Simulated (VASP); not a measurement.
Computed with PBE GGA, VASP's PBE PAW potentials (set 64) (plane waves; VASP).

A VASP calculation is set up with these files.

### INCAR
```
SYSTEM = FeCo
PREC = Accurate
ENCUT = 300
EDIFF = 1E-6
NELM = 100
ALGO = Normal
LREAL = .FALSE.
LASPH = .TRUE.
ISMEAR = 0
SIGMA = 0.05
GGA = PE
LMAXMIX = 4
LWAVE = .FALSE.
LCHARG = .FALSE.
ISIF = 2
ISPIN = 2
LORBIT = 11
```

File KPOINTS:
```
Automatic mesh
0
Gamma
16 16 16
0 0 0
```

POSCAR:
```
FeCo
1.0
  2.7867920000   0.0000000000   0.0000000000
  0.0000000000   2.7867920000   0.0000000000
  0.0000000000   0.0000000000   2.7867920000
Fe Co
1 1
Direct
  0.0000000000   0.0000000000   0.0000000000
  0.5000000000   0.5000000000   0.5000000000
```

POTCAR, in this order: Fe Co (PBE.64 set). Program: vasp_std. The INCAR's line for the spin-polarised start is left out here.

The run wrote:

OSZICAR:
```
       N       E                     dE             d eps       ncg     rms          rms(c)
DAV:   1     0.513650297784E+02    0.51365E+02   -0.60340E+03 11512   0.948E+02
DAV:   2    -0.153861454701E+02   -0.66751E+02   -0.60949E+02 10616   0.190E+02
DAV:   3    -0.166173750218E+02   -0.12312E+01   -0.12212E+01 13096   0.343E+01
DAV:   4    -0.166330164745E+02   -0.15641E-01   -0.15640E-01 13960   0.304E+00
DAV:   5    -0.166332043375E+02   -0.18786E-03   -0.18786E-03 13400   0.286E-01    0.170E+01
DAV:   6    -0.155128147791E+02    0.11204E+01   -0.86483E+00 11128   0.567E+01    0.690E+00
DAV:   7    -0.154983444287E+02    0.14470E-01   -0.11248E+00 12656   0.223E+01    0.635E+00
DAV:   8    -0.154222313014E+02    0.76113E-01   -0.84378E-01 13344   0.197E+01    0.442E+00
DAV:   9    -0.153843310427E+02    0.37900E-01   -0.10954E-01 15760   0.737E+00    0.192E+00
DAV:  10    -0.153733052665E+02    0.11026E-01   -0.64871E-03 15032   0.128E+00    0.274E-01
DAV:  11    -0.153733606537E+02   -0.55387E-04   -0.54548E-04 12248   0.389E-01    0.893E-02
DAV:  12    -0.153733673186E+02   -0.66649E-05   -0.56502E-05 12616   0.113E-01    0.474E-02
DAV:  13    -0.153733671130E+02    0.20564E-06   -0.98537E-06 13392   0.621E-02
   1 F= -.15373367E+02 E0= -.15372386E+02  d E =-.196193E-02  mag=     4.4152
```

OUTCAR:
```
------------------------ aborting loop because EDIFF is reached ----------------------------------------
  FORCE on cell =-STRESS in cart. coord.  units (eV):
  Direction    XX          YY          ZZ          XY          YZ          ZX
  --------------------------------------------------------------------------------------
  Total        1.6502062      1.6502062      1.6502062     -0.0000000      0.0000000     -0.0000000
  in kB      122.1617161    122.1617161    122.1617161     -0.0000000      0.0000000     -0.0000000
  external PRESSURE =     122.1617161 kB  Pullay stress =       0.0000000 kB
  volume of cell :       21.64
      direct lattice vectors                 reciprocal lattice vectors
     2.786792000  0.000000000  0.000000000     0.358835536  0.000000000  0.000000000
     0.000000000  2.786792000  0.000000000     0.000000000  0.358835536  0.000000000
     0.000000000  0.000000000  2.786792000     0.000000000  0.000000000  0.358835536
  FREE ENERGIE OF THE ION-ELECTRON SYSTEM (eV)
  ---------------------------------------------------
  free  energy   TOTEN  =       -15.3733671130 eV

  energy  without entropy=      -15.3714051879  energy(sigma->0) =      -15.37238615

 total charge

# of ion       s       p       d       tot
------------------------------------------
    1        0.498   0.582   6.200   7.279
    2        0.510   0.563   7.266   8.339
--------------------------------------------------
tot          1.007   1.145  13.466  15.618

 magnetization (x)

# of ion       s       p       d       tot
------------------------------------------
    1       -0.002  -0.045   2.732   2.686
    2       -0.010  -0.053   1.792   1.728
--------------------------------------------------
tot         -0.012  -0.098   4.524   4.413
```
(Selected blocks of OUTCAR.)

File OUTCAR:
```
 val. band max:        8.8483464135   @ k =   0.4375   0.1250   0.1250

 cond. band min:       8.8598539921   @ k =   0.5000   0.0625   0.0000


 Fermi energy:         8.8569317394

 spin component 1

 k-point     1 :       0.0000    0.0000    0.0000
  band No.  band energies     occupation
      1      -0.5450      1.00000
      2       3.1322      1.00000
      3       3.1322      1.00000
      4       5.6573      1.00000
      5       5.6573      1.00000
      6       5.6573      1.00000
      7       6.8802      1.00000
      8       6.8802      1.00000
      9       8.0671      1.00000
     10       8.0671      1.00000
     11       8.0671      1.00000
     12      18.3705      0.00000
     13      18.3705      0.00000
     14      18.3705      0.00000
     15      24.2045      0.00000
     16      24.2045      0.00000

 k-point     2 :       0.0625    0.0000    0.0000
  band No.  band energies     occupation
      1      -0.4615      1.00000
      2       3.1670      1.00000
      3       3.1686      1.00000
      4       5.6566      1.00000
      5       5.6566      1.00000
      6       5.6795      1.00000
      7       6.8444      1.00000
      8       6.8945      1.00000
      9       7.9995      1.00000
     10       7.9995      1.00000
     11       8.0431      1.00000
     12      17.7450      0.00000
     13      18.5264      0.00000
     14      18.5264      0.00000
     15      24.2294      0.00000
     16      24.6838      0.00000

 k-point     3 :       0.1250    0.0000    0.0000
  band No.  band energies     occupation
      1      -0.2139      1.00000
      2       3.2704      1.00000
      3       3.2719      1.00000
      4       5.6567      1.00000
      5       5.6567      1.00000
      6       5.7454      1.00000
      7       6.7380      1.00000
      8       6.9360      1.00000
      9       7.8112      1.00000
     10       7.8112      1.00000
     11       7.9721      1.00000
...
```

At this cut-off the stress carries a Pulay error, which pulls relaxed volumes low. The run has a spin-polarised start.

The structure comes from a computed database's FeCo entry; how it stands against other phases isn't given here. The entry's cell was scaled to a smaller volume and not relaxed, so the large positive pressure comes mostly from this compression.
